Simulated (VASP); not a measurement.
# KLuO2 (CuAu-ordered zincblende type (invented)) (P-4m2) in VASP: notebook

The runs below take KLuO2 (CuAu-ordered zincblende type (invented)) through single point, relaxation of cell and atoms, with LDA.

All numbers are computed with VASP 6.6.1; they aren't measurements. Logs are shortened: lines on timing, memory, paths and dates and some standing lists are left out, and cuts for length are marked.

## 1. The cell of the first run

The structure is tetragonal, space group P-4m2 (No. 115). The conventional cell has a = 4.180 Å, b = 4.180 Å, c = 5.912 Å, α = 90.00°, β = 90.00°, γ = 90.00°. Within 3.4 Å of K (site symmetry -4m2) lie 4 O at 2.56 Å. Lu (site symmetry -4m2) has 4 O at 2.56 Å within 3.4 Å. Within 3.4 Å of O (site symmetry 2mm) lie 2 K at 2.56 Å and 2 Lu at 2.56 Å.

## 2. Single point, LDA

INCAR reads:

```
SYSTEM = KLuO2
ALGO = Normal
EDIFF = 1E-6
ENCUT = 520
GGA = CA
ISIF = 2
ISMEAR = 0
LASPH = .TRUE.
LCHARG = .FALSE.
LREAL = .FALSE.
LWAVE = .FALSE.
NBANDS = 31
NELM = 80
PREC = Accurate
SIGMA = 0.1
```

KPOINTS reads:

```
k-points
0
G
  4 4 4
  0 0 0
```

POSCAR reads:

```
KLuO2
1.0
    4.1804600000      0.0000000000      0.0000000000
    0.0000000000      4.1804600000      0.0000000000
    0.0000000000      0.0000000000      5.9120700000
K Lu O
1 1 2
Direct
    0.0000000000      0.0000000000      0.0000000000
    0.5000000000      0.5000000000      0.5000000000
    0.0000000000      0.5000000000      0.2500000000
    0.5000000000      0.0000000000      0.7500000000
```

Potentials or basis: VASP PAW PBE potentials, release 64 (K_sv, Lu, O).

Run with:

```bash
$ cat potpaw_PBE.64/K_sv/POTCAR potpaw_PBE.64/Lu/POTCAR potpaw_PBE.64/O/POTCAR > POTCAR
$ mpirun -np 1 vasp_std > vasp.out
```

OUTCAR:

```text
SYSTEM = KLuO2
   EDIFF = 1E-6
   ENCUT = 520
   GGA = CA
   ISIF = 2
   ISMEAR = 0
   LASPH = .TRUE.
   LREAL = .FALSE.
   NELM = 80
   PREC = Accurate

 ion  position               nearest neighbor table
   1  0.000  0.000  0.000-   3 2.56   4 2.56   3 2.56   4 2.56
   2  0.500  0.500  0.500-   3 2.56   4 2.56   4 2.56   3 2.56
   3  0.000  0.500  0.250-   1 2.56   2 2.56   1 2.56   2 2.56
   4  0.500  0.000  0.750-   1 2.56   2 2.56   2 2.56   1 2.56

  LATTYP: Found a simple tetragonal cell.
 ALAT       =     4.1804600000
 C/A-ratio  =     1.4142151821

  Lattice vectors:

 A1 = (   4.1804600000,   0.0000000000,   0.0000000000)
 A2 = (   0.0000000000,   4.1804600000,   0.0000000000)
 A3 = (   0.0000000000,   0.0000000000,   5.9120700000)

Analysis of symmetry for initial positions (statically):
=====================================================================
 Subroutine PRICEL returns:
 Original cell was already a primitive cell.

 Routine SETGRP: Setting up the symmetry group for a
 simple tetragonal supercell.

 Subroutine GETGRP returns: Found  8 space group operations
 (whereof  8 operations were pure point group operations)
 out of a pool of 16 trial point group operations.

The static configuration has the point symmetry D_2d.

Analysis of symmetry for dynamics (positions and initial velocities):
=====================================================================
 Subroutine PRICEL returns:
 Original cell was already a primitive cell.

 Routine SETGRP: Setting up the symmetry group for a
 simple tetragonal supercell.

 Subroutine GETGRP returns: Found  8 space group operations
 (whereof  8 operations were pure point group operations)
 out of a pool of 16 trial point group operations.

The dynamic configuration has the point symmetry D_2d.

 Subroutine INISYM returns: Found  8 space group operations
 (whereof  8 operations are pure point group operations),
 and found     1 'primitive' translations

----------------------------------------------------------------------------------------

                                     Primitive cell

  volume of cell :     103.3208

  direct lattice vectors                    reciprocal lattice vectors
     4.180460000  0.000000000  0.000000000     0.239208125  0.000000000  0.000000000
     0.000000000  4.180460000  0.000000000     0.000000000  0.239208125  0.000000000
     0.000000000  0.000000000  5.912070000     0.000000000  0.000000000  0.169145494

  length of vectors
     4.180460000  4.180460000  5.912070000     0.239208125  0.239208125  0.169145494

  position of ions in fractional coordinates (direct lattice)
     0.000000000  0.000000000  0.000000000
     0.500000000  0.500000000  0.500000000
     0.000000000  0.500000000  0.250000000
     0.500000000  0.000000000  0.750000000

  ion indices of the primitive-cell ions
   primitive index   ion index
                 1           1
                 2           2
                 3           3
                 4           4

----------------------------------------------------------------------------------------

 KPOINTS: k-points

Automatic generation of k-mesh.
 Grid dimensions read from file:
 generate k-points for:    4    4    4

 Generating k-lattice:

  Cartesian coordinates                     Fractional coordinates (reciprocal lattice)
     0.059802031  0.000000000  0.000000000     0.250000000  0.000000000  0.000000000
     0.000000000  0.059802031  0.000000000     0.000000000  0.250000000  0.000000000
     0.000000000  0.000000000  0.042286373     0.000000000  0.000000000  0.250000000

  Length of vectors
     0.059802031  0.059802031  0.042286373

  Shift w.r.t. Gamma in fractional coordinates (k-lattice)
     0.000000000  0.000000000  0.000000000

 Subroutine IBZKPT returns following result:
 ===========================================

 Found     18 irreducible k-points:

 Following reciprocal coordinates:
            Coordinates               Weight
  0.000000  0.000000  0.000000      1.000000
  0.250000  0.000000  0.000000      4.000000
  0.500000  0.000000  0.000000      2.000000
  0.250000  0.250000  0.000000      4.000000
  0.500000  0.250000  0.000000      4.000000
  0.500000  0.500000  0.000000      1.000000
[... 10 lines left out ...]
  0.500000  0.250000  0.500000      4.000000
  0.500000  0.500000  0.500000      1.000000
   k-points           NKPTS =     18   k-points in BZ     NKDIM =     18   number of bands    NBANDS=     31
   number of dos      NEDOS =    301   number of ions     NIONS =      4
   total plane-waves  NPLWV =  49152
   dimension x,y,z NGX =    32 NGY =   32 NGZ =   48
   dimension x,y,z NGXF=    64 NGYF=   64 NGZF=   96
   ions per type =               1   1   2
   NGX,Y,Z   is equivalent  to a cutoff of  12.73, 12.73, 13.50 a.u.
   NGXF,Y,Z  is equivalent  to a cutoff of  25.45, 25.45, 26.99 a.u.
 SYSTEM =  KLuO2
   PREC   = accura    normal or accurate (medium, high low for compatibility)
[... 44 lines left out ...]
 NGX is ok and might be reduce to    32
   NGX = 15   NGY = 15   NGZ = 21

 number of electron      45.9999983 magnetization

 Free energy of the ion-electron system (eV)
  ---------------------------------------------------
  ext. energy  EPLUGINS =         0.00000000
  ---------------------------------------------------
  free energy    TOTEN  =       -24.35255857 eV

  energy without entropy =      -24.35255857  energy(sigma->0) =      -24.35255857

 E-fermi :  -1.0233     XC(G=0):  -8.5108

 val. band max:       -1.6201757784   @ k =   0.5000   0.5000   0.0000
 cond. band min:      -0.2418708564   @ k =   0.0000   0.0000   0.0000
 fundamental gap:      1.3783049220
 Fermi energy:        -1.0232678949

 k-point     1 :       0.0000    0.0000    0.0000
  band No.  band energies     occupation
      1     -57.2959      2.00000
      2     -28.4535      2.00000
      3     -28.0973      2.00000
      4     -28.0138      2.00000
      5     -28.0138      2.00000
      6     -16.2637      2.00000
[... 23 lines left out ...]
     30       5.6321      0.00000
     31       6.3179      0.00000

 k-point     2 :       0.2500    0.0000    0.0000
  band No.  band energies     occupation
      1     -57.2956      2.00000
      2     -28.4481      2.00000
      3     -28.0941      2.00000
      4     -28.0338      2.00000
      5     -28.0127      2.00000
      6     -16.2877      2.00000
[... 23 lines left out ...]
     30       5.9481      0.00000
     31       6.1122      0.00000

 k-point     3 :       0.5000    0.0000    0.0000
  band No.  band energies     occupation
      1     -57.2953      2.00000
      2     -28.4428      2.00000
      3     -28.0905      2.00000
      4     -28.0541      2.00000
      5     -28.0115      2.00000
      6     -16.3197      2.00000
[... 23 lines left out ...]
     30       4.1450      0.00000
     31       6.3876      0.00000

 k-point     4 :       0.2500    0.2500    0.0000
  band No.  band energies     occupation
      1     -57.2953      2.00000
      2     -28.4422      2.00000
      3     -28.0910      2.00000
      4     -28.0329      2.00000
      5     -28.0328      2.00000
      6     -16.2616      2.00000
[... 23 lines left out ...]
     30       6.4151      0.00000
     31       6.5831      0.00000

 k-point     5 :       0.5000    0.2500    0.0000
  band No.  band energies     occupation
      1     -57.2950      2.00000
      2     -28.4364      2.00000
      3     -28.0874      2.00000
      4     -28.0534      2.00000
      5     -28.0319      2.00000
      6     -16.2898      2.00000
[... 23 lines left out ...]
     30       5.0267      0.00000
     31       6.9212      0.00000
[... 338 lines left out ...]
     30       4.2946      0.00000
     31       5.2521      0.00000

 k-point    16 :       0.2500    0.2500    0.5000
  band No.  band energies     occupation
      1     -57.2953      2.00000
      2     -28.4423      2.00000
      3     -28.0905      2.00000
      4     -28.0335      2.00000
      5     -28.0327      2.00000
      6     -16.3161      2.00000
[... 23 lines left out ...]
     30       4.8002      0.00000
     31       6.7602      0.00000

 k-point    17 :       0.5000    0.2500    0.5000
  band No.  band energies     occupation
      1     -57.2950      2.00000
      2     -28.4358      2.00000
      3     -28.0876      2.00000
      4     -28.0539      2.00000
      5     -28.0319      2.00000
      6     -16.2877      2.00000
[... 23 lines left out ...]
     30       5.3157      0.00000
     31       5.6871      0.00000

 k-point    18 :       0.5000    0.5000    0.5000
  band No.  band energies     occupation
      1     -57.2948      2.00000
      2     -28.4299      2.00000
      3     -28.0839      2.00000
      4     -28.0526      2.00000
      5     -28.0526      2.00000
      6     -16.2612      2.00000
[... 23 lines left out ...]
     30       5.9004      0.00000
     31       6.0074      0.00000

------------------------ aborting loop because EDIFF is reached ----------------------------------------

  FORCE on cell =-STRESS in cart. coord.  units (eV):
  Direction    XX          YY          ZZ          XY          YZ          ZX
  --------------------------------------------------------------------------------------
  -------------------------------------------------------------------------------------
  Total      -10.3294942    -10.3294942     -9.7006946      0.0000000      0.0000000      0.0000000
  in kB     -160.1776538   -160.1776538   -150.4269677      0.0000000      0.0000000      0.0000000
  external PRESSURE =    -156.9274251 kB  Pullay stress =       0.0000000 kB

 VOLUME and BASIS-vectors are now :
 -----------------------------------------------------------------------------
  energy-cutoff  :      520.00
  volume of cell :      103.32
      direct lattice vectors                 reciprocal lattice vectors
     4.180460000  0.000000000  0.000000000     0.239208125  0.000000000  0.000000000
     0.000000000  4.180460000  0.000000000     0.000000000  0.239208125  0.000000000
     0.000000000  0.000000000  5.912070000     0.000000000  0.000000000  0.169145494

 POSITION                                       TOTAL-FORCE (eV/Angst)
 -----------------------------------------------------------------------------------
      0.00000      0.00000      0.00000         0.000000     -0.000000      0.000000
      2.09023      2.09023      2.95603         0.000000      0.000000      0.000000
      0.00000      2.09023      1.47802         0.000000     -0.000000      3.456859
      2.09023      0.00000      4.43405         0.000000     -0.000000     -3.456859
 -----------------------------------------------------------------------------------
    total drift:                                0.000000      0.000000     -0.000000

  FREE ENERGIE OF THE ION-ELECTRON SYSTEM (eV)
  ---------------------------------------------------
  free  energy   TOTEN  =       -24.3525585728 eV

  energy  without entropy=      -24.3525585728  energy(sigma->0) =      -24.35255857
```

Run time: 23 s. Hardware: 1 thread of Intel Xeon 6975P-C (Granite Rapids), shared host; peak memory 0.22 GiB.

What came out:

```
Free energy            : -24.3526 eV
Pressure               : -15.7 GPa
Largest force          : 3.457 eV/Å
Band gap on the k mesh : 1.38 eV (least direct gap 1.58 eV)
```

Forces in eV/Å, atoms in the order of the input:
```
K    0.000  0.000  0.000
Lu   0.000  0.000  0.000
O    0.000  0.000  3.457
O    0.000  0.000 -3.457
```

Levels at points of the mesh, in eV from the valence-band top:
| k point | band 20 | band 21 | band 22 | band 23 | band 24 | band 25 | band 26 | band 27 |
| --- | --- | --- | --- | --- | --- | --- | --- | --- |
| (0.00, 0.00, 0.00) | -1.11 | -0.89 | -0.20 | -0.20 | 1.38 | 3.44 | 3.91 | 4.73 |
| (0.50, 0.00, 0.00) | -0.97 | -0.75 | -0.68 | -0.28 | 3.45 | 3.71 | 4.20 | 4.37 |
| (0.50, 0.50, 0.00) | -0.91 | -0.46 | -0.46 | 0.00 | 3.23 | 3.23 | 3.97 | 4.48 |
| (0.00, 0.00, 0.50) | -1.08 | -1.08 | -0.25 | -0.25 | 2.66 | 3.67 | 3.84 | 4.75 |
| (0.50, 0.00, 0.50) | -0.98 | -0.91 | -0.43 | -0.31 | 3.76 | 3.78 | 4.36 | 4.45 |
| (0.50, 0.50, 0.50) | -0.78 | -0.46 | -0.46 | -0.39 | 3.23 | 3.23 | 3.93 | 4.80 |

Caveat: the cell stands under tension; the PAW data sets were made with another functional, which shifts forces and pressure a little; spin-orbit coupling is left out, which moves the levels of the heavy elements.

## 3. Single point, LDA

This run uses another cell than the first one, of 18.24 Å³/atom.

INCAR reads:

```
  ALGO = Normal
  EDIFF = 1E-6
  ENCUT = 520
  GGA = CA
  ISIF = 2
  ISMEAR = 0
  LASPH = True
  LCHARG = False
  LREAL = False
  LWAVE = False
  NBANDS = 31
  NELM = 100
  PREC = Accurate
  SIGMA = 0.1
```

KPOINTS reads:

```
k-points
0
Gamma
  6 6 4
```

POSCAR reads:

```
KLuO2
1.0
    3.4854095281      0.0000000000      0.0000000000
    0.0000000000      3.4854095281      0.0000000000
    0.0000000000      0.0000000000      6.0061090179
K Lu O
1 1 2
Direct
    0.0000000000      0.0000000000      0.0000000000
    0.5000000000      0.5000000000      0.5000000000
    0.0000000000      0.5000000000      0.3126118251
    0.5000000000      0.0000000000      0.6873881749
```

Potentials or basis: VASP PAW PBE potentials, release 64 (K_sv, Lu, O).

Run with:

```bash
$ cat potpaw_PBE.64/K_sv/POTCAR potpaw_PBE.64/Lu/POTCAR potpaw_PBE.64/O/POTCAR > POTCAR
$ mpirun -np 1 vasp_std > vasp.out
```

Run time: 33 s. Hardware: 1 thread of Intel Xeon 6975P-C (Granite Rapids), shared host; peak memory 0.21 GiB.

The run converged. Its results:

* Free energy: -28.4041 eV
* Pressure: 1.0 GPa
* Largest force: 0.129 eV/Å
* Band gap on the k mesh: 2.78 eV

Forces on the atoms (eV/Å):
```
K    0.000  0.000  0.000
Lu   0.000  0.000  0.000
O    0.000  0.000 -0.129
O    0.000  0.000  0.129
```

Stress tensor (GPa, compression positive):
```
1.04 0.00 0.00
0.00 1.04 0.00
0.00 0.00 0.93
```

Levels at points of the mesh, in eV from the valence-band top:
```tsv
k point	band 20	band 21	band 22	band 23	band 24	band 25	band 26	band 27
(0.00, 0.00, 0.00)	-1.01	-1.01	0.00	0.00	2.78	5.24	6.28	7.46
(0.50, 0.00, 0.00)	-1.05	-0.89	-0.43	-0.32	5.24	5.80	7.55	7.69
(0.50, 0.50, 0.00)	-0.74	-0.20	-0.20	-0.01	4.74	4.74	5.29	7.33
(0.00, 0.00, 0.50)	-0.98	-0.98	-0.08	-0.08	4.27	4.39	6.20	6.46
(0.50, 0.00, 0.50)	-1.05	-0.89	-0.45	-0.19	5.49	6.03	7.30	7.68
(0.50, 0.50, 0.50)	-0.90	-0.36	-0.19	-0.19	4.66	4.66	5.23	7.38
```

Caveat: the PAW data sets were made with another functional, which shifts forces and pressure a little; spin-orbit coupling is left out, which moves the levels of the heavy elements. A k mesh can miss the band edges.

## 4. Relaxation of cell and atoms, LDA

INCAR reads:

```
ALGO = Normal
EDIFF = 1E-6
EDIFFG = -0.05
ENCUT = 600
GGA = CA
IBRION = 2
ISIF = 3
ISMEAR = 0
LASPH = T
LCHARG = F
LREAL = F
LWAVE = F
NELM = 100
NSW = 100
PREC = Accurate
SIGMA = 0.1
```

KPOINTS is that of step 3.

POSCAR reads:

```
KLuO2
1.0
    4.1804600000      0.0000000000      0.0000000000
    0.0000000000      4.1804600000      0.0000000000
    0.0000000000      0.0000000000      5.9120700000
K Lu O
1 1 2
Direct
    0.0000000000      0.0000000000      0.0000000000
    0.5000000000      0.5000000000      0.5000000000
    0.0000000000      0.5000000000      0.2500000000
    0.5000000000      0.0000000000      0.7500000000
```

Run with:

```bash
$ cat potpaw_PBE.64/K_sv/POTCAR potpaw_PBE.64/Lu/POTCAR potpaw_PBE.64/O/POTCAR > POTCAR
$ mpirun -np 1 vasp_std > vasp.out
```

Run time: 8.4 min. Hardware: 1 thread of Intel Xeon 6975P-C (Granite Rapids), shared host; peak memory 0.29 GiB.

Results (log left out):

```
Free energy                           : -28.4310 eV
Relaxed volume                        : 18.42 Å³/atom
Relaxed cell                          : a = 3.497 Å, b = 3.497 Å, c = 6.025 Å, α = 90.00°, β = 90.00°, γ = 90.00°
Space group after relaxing (to 0.1 Å) : P-4m2 (No. 115)
Energy gained by relaxing             : 1019.4 meV/atom
Ionic steps                           : 14
Pressure after relaxing               : -0.2 GPa
Largest force after relaxing          : 0.004 eV/Å
Band gap on the k mesh                : 2.76 eV
```

Forces on the atoms (eV/Å):
```
K    0.000  0.000  0.000
Lu   0.000  0.000  0.000
O    0.000  0.000  0.004
O    0.000  0.000 -0.004
```

Stress tensor (GPa, compression positive):
```
-0.13  0.00  0.00
 0.00 -0.13  0.00
 0.00  0.00 -0.34
```

The path:
| step | energy change (eV) | largest force (eV/Å) | pressure (GPa) | volume (Å³) |
| --- | --- | --- | --- | --- |
| 1 | 0.0000 | 3.4575 | -15.63 | 103.32 |
| 2 | -3.3654 | 2.5255 | 0.46 | 70.04 |
| 3 | -3.3999 | 2.1932 | 4.99 | 67.14 |
| 4 | -3.8377 | 0.2147 | 5.87 | 68.69 |
| 5 | -3.8642 | 0.3905 | 6.48 | 69.17 |
| 6 | -3.9599 | 0.1644 | -3.63 | 77.44 |
| 7 | -3.9823 | 0.0062 | -0.83 | 74.75 |
| 8 | -4.0214 | 0.0943 | -0.74 | 74.81 |
| 9 | -4.0659 | 0.3471 | -0.07 | 74.71 |
| 10 | -4.0671 | 0.3118 | -0.16 | 74.75 |
| 11 | -4.0757 | 0.0296 | -0.64 | 74.46 |
| 12 | -4.0759 | 0.0196 | -0.89 | 74.41 |
| 13 | -4.0732 | 0.0198 | 1.23 | 72.49 |
| 14 | -4.0775 | 0.0043 | -0.20 | 73.68 |

Final structure:
```xyz
4
Lattice="3.4970 0.0000 0.0000 0.0000 3.4970 0.0000 0.0000 0.0000 6.0248" Properties=species:S:1:pos:R:3 pbc="T T T"
K     0.0000    0.0000    0.0000
Lu    1.7485    1.7485    3.0124
O     0.0000    1.7485    1.8804
O     1.7485    0.0000    4.1444
```

Levels at points of the mesh, in eV from the valence-band top:
```
           k point  band 21  band 22  band 23  band 24  band 25  band 26
(0.00, 0.00, 0.00)    -1.03     0.00     0.00     2.76     5.23     6.26
(0.50, 0.00, 0.00)    -0.90    -0.41    -0.33     5.22     5.78     7.50
(0.50, 0.50, 0.00)    -0.21    -0.21    -0.01     4.73     4.73     5.30
(0.00, 0.00, 0.50)    -1.00    -0.08    -0.08     4.24     4.39     6.18
(0.50, 0.00, 0.50)    -0.91    -0.44    -0.20     5.48     6.00     7.26
(0.50, 0.50, 0.50)    -0.36    -0.20    -0.20     4.65     4.65     5.25
```

Caveat: the volume moved by over 15 % at a fixed basis, so the end points are rough; the PAW data sets were made with another functional, which shifts forces and pressure a little; spin-orbit coupling is left out, which moves the levels of the heavy elements.

## 5. Summary

```tsv
task	cell	k mesh	cutoff (eV)	gap on the mesh (eV)	pressure (GPa)	largest force (eV/Å)
single point	a = 4.180, b = 4.180, c = 5.912 Å, 4 atoms, atomic positions A	4 × 4 × 4	520	1.38	-15.7	3.46
single point	a = 3.485, b = 3.485, c = 6.006 Å, 4 atoms, atomic positions B	6 × 6 × 4	520	2.78	1.0	0.13
relaxation of cell and atoms	relaxed from a = 4.180, b = 4.180, c = 5.912 Å, 4 atoms, atomic positions A	6 × 6 × 4	600	2.76	-0.2	-
```

Alike in all rows: level LDA; potentials or basis VASP PAW PBE potentials, release 64 (K_sv, Lu, O); no spin polarisation; smearing gaussian 0.1 eV.

Caveats: the PAW data sets were made with another functional, which shifts forces and pressure a little; spin-orbit coupling is left out, which moves the levels of the heavy elements; the cell stands under tension (at least some runs); the volume moved by over 15 % at a fixed basis, so the end points are rough (at least some runs).

Total energies depend on the potentials used, so only differences within one code and one set of settings carry meaning.
